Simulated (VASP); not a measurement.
Output of a VASP run:

OSZICAR:
```
       N       E                     dE             d eps       ncg     rms          rms(c)
DAV:   1     0.651343132165E+01    0.65134E+01   -0.38650E+03  1344   0.870E+02
DAV:   2    -0.185648898275E+02   -0.25078E+02   -0.24195E+02  1864   0.123E+02
DAV:   3    -0.188875062441E+02   -0.32262E+00   -0.31687E+00  1696   0.168E+01
DAV:   4    -0.188883155949E+02   -0.80935E-03   -0.80769E-03  1984   0.728E-01
DAV:   5    -0.188883167315E+02   -0.11367E-05   -0.11367E-05  1784   0.149E-02    0.556E+00
DAV:   6    -0.174834045003E+02    0.14049E+01   -0.31685E+00  1456   0.104E+01    0.257E+00
DAV:   7    -0.172877214408E+02    0.19568E+00   -0.98859E-01  1680   0.583E+00    0.902E-01
DAV:   8    -0.172855099995E+02    0.22114E-02   -0.16837E-02  1392   0.138E+00    0.186E-01
DAV:   9    -0.172852051169E+02    0.30488E-03   -0.19904E-03  1688   0.275E-01    0.678E-02
DAV:  10    -0.172852092144E+02   -0.40976E-05   -0.34029E-05  1752   0.595E-02    0.234E-02
DAV:  11    -0.172852099210E+02   -0.70657E-06   -0.27206E-06  1680   0.146E-02
   1 F= -.17285210E+02 E0= -.17284946E+02  d E =-.172852E+02
       N       E                     dE             d eps       ncg     rms          rms(c)
DAV:   1    -0.172884640035E+02   -0.32548E-02   -0.81382E-02  1856   0.259E+00    0.184E-01
DAV:   2    -0.172868864924E+02    0.15775E-02   -0.38027E-03  1568   0.434E-01    0.912E-02
DAV:   3    -0.172865705839E+02    0.31591E-03   -0.15096E-03  1656   0.238E-01    0.271E-02
DAV:   4    -0.172865602340E+02    0.10350E-04   -0.46277E-05  1424   0.591E-02    0.923E-03
DAV:   5    -0.172865593299E+02    0.90403E-06   -0.30567E-06  1664   0.123E-02
   2 F= -.17286559E+02 E0= -.17286425E+02  d E =-.134941E-02
       N       E                     dE             d eps       ncg     rms          rms(c)
DAV:   1    -0.172875709003E+02   -0.10107E-02   -0.11604E-02  1848   0.978E-01    0.702E-02
DAV:   2    -0.172873481823E+02    0.22272E-03   -0.54033E-04  1584   0.164E-01    0.353E-02
DAV:   3    -0.172873053227E+02    0.42860E-04   -0.21186E-04  1648   0.892E-02    0.105E-02
DAV:   4    -0.172873047098E+02    0.61288E-06   -0.68012E-06  1408   0.224E-02
   3 F= -.17287305E+02 E0= -.17287108E+02  d E =-.209479E-02
       N       E                     dE             d eps       ncg     rms          rms(c)
DAV:   1    -0.172874386851E+02   -0.13336E-03   -0.23625E-03  1560   0.530E-01    0.335E-02
DAV:   2    -0.172874068138E+02    0.31871E-04   -0.76748E-05  1648   0.623E-02    0.179E-02
DAV:   3    -0.172874009534E+02    0.58604E-05   -0.26358E-05  1608   0.330E-02    0.456E-03
DAV:   4    -0.172874008055E+02    0.14792E-06   -0.96831E-07   952   0.767E-03
   4 F= -.17287401E+02 E0= -.17287209E+02  d E =-.960957E-04
```

File OUTCAR:
```
------------------------ aborting loop because EDIFF is reached ----------------------------------------
  FORCE on cell =-STRESS in cart. coord.  units (eV):
  Direction    XX          YY          ZZ          XY          YZ          ZX
  --------------------------------------------------------------------------------------
  Total        0.0114279      0.0114279      0.0158330      0.0000000     -0.0000000     -0.0000000
  in kB        0.7105398      0.7105395      0.9844300      0.0000000     -0.0000000     -0.0000000
  external PRESSURE =       0.8018364 kB  Pullay stress =       0.0000000 kB
  volume of cell :       25.77
      direct lattice vectors                 reciprocal lattice vectors
     1.503160722 -2.603550279  0.000000000     0.332632428 -0.192045456  0.000000000
     1.503160722  2.603550279 -0.000000000     0.332632428  0.192045456  0.000000000
    -0.000000000  0.000000000  3.292217201     0.000000000  0.000000000  0.303746666
 POSITION                                       TOTAL-FORCE (eV/Angst)
 -----------------------------------------------------------------------------------
      3.00632      0.00000      3.29222        -0.000000     -0.000000      0.000000
      1.50316      0.86785      1.64611        -0.000000      0.000000      0.000000
      1.50316     -0.86785      1.64611         0.000000     -0.000000     -0.000000
 -----------------------------------------------------------------------------------
    total drift:                                0.000000      0.000000      0.000000
  FREE ENERGIE OF THE ION-ELECTRON SYSTEM (eV)
  ---------------------------------------------------
  free  energy   TOTEN  =       -17.2874008055 eV

  energy  without entropy=      -17.2868249304  energy(sigma->0) =      -17.28720885

 reached required accuracy - stopping structural energy minimisation
```
(Selected blocks of OUTCAR.)

**POSCAR**
```
AlB2
1
    1.4993123574    -2.5968847193    -0.0000000000
    1.4993123574     2.5968847193    -0.0000000000
   -0.0000000000     0.0000000000     3.3123893913
Al B
1 2
Direct
  0.0000000000   1.0000000000   0.0000000000
  0.3333330000   0.6666670000   0.5000000000
  0.6666670000   0.3333330000   0.5000000000
```

Problem. Reconstruct the remaining input files.

Solution. This is not unique; one that fits is the input of the run itself, PBE GGA, plane waves, VASP's PBE PAW potentials (set 64).

**KPOINTS**
```
K-points
0
G
  11 11 8
```

**INCAR**
```
SYSTEM = AlB2
PREC = Accurate
ENCUT = 520
EDIFF = 1E-6
NELM = 100
ALGO = Normal
LREAL = .FALSE.
LASPH = .TRUE.
ISMEAR = 1
SIGMA = 0.1
GGA = PE
LWAVE = .FALSE.
LCHARG = .FALSE.
IBRION = 2
ISIF = 3
NSW = 60
EDIFFG = -0.02
```

POTCAR, in this order: Al B (PBE.64 set). Program: vasp_std.

The compound is AlB2 in the AlB2 type structure. This run relaxes it. Symmetry was kept, so distortions that lower it aren't found. The start is the result of an earlier pass. The electron count is odd and the run is not spin-polarised, which forces a metal.
